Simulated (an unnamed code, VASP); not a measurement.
**Two plane-wave programs on NbTe2**

```
CELL_PARAMETERS angstrom
3.59420 0.00000 0.00000
-1.79710 3.11267 0.00000
0.00000 0.00000 32.00000
ATOMIC_POSITIONS crystal
Nb 0.00000 0.00000 0.50000
Te 0.33333 0.66667 0.55864
Te 0.66667 0.33333 0.44136
```

The cell was built by a generator and needn't be a form met in nature.

Alike in both runs: functional PBE; dispersion D3(BJ); k mesh 15 × 15 × 1; occupations gaussian, width 0.1 eV; no spin polarisation.

The unnamed code relaxed the structure, and its values are those at the end. VASP's run is a single point on that final structure, the one shown.

|  | VASP | unnamed code |
| --- | --- | --- |
| version | VASP 6.6.1 | unnamed code |
| potentials or method | VASP PAW PBE potentials, release 64 (Nb_sv, Te) | scalar-relativistic, plane waves, PAW |
| plane-wave cutoff (eV) | 520 | 420 |
| valence electrons in the cell | 25 | 45 |

```tsv
	VASP	unnamed code	unnamed code less VASP
gap on the k mesh at the Fermi level (eV)	none	none	-
rms of the force components (eV/Å)	0.004	0.000	-0.0033
work function, face that differs most (eV)	4.57	4.57	+0.001
```

A gap of «none» marks a metal or a gap that the smearing closes. With one functional, cell and mesh, what is left measures potentials, basis and numerics. The two sets of potentials don't hold the same shells in valence.

The runs have no spin-orbit coupling, so splittings on Te are missing.
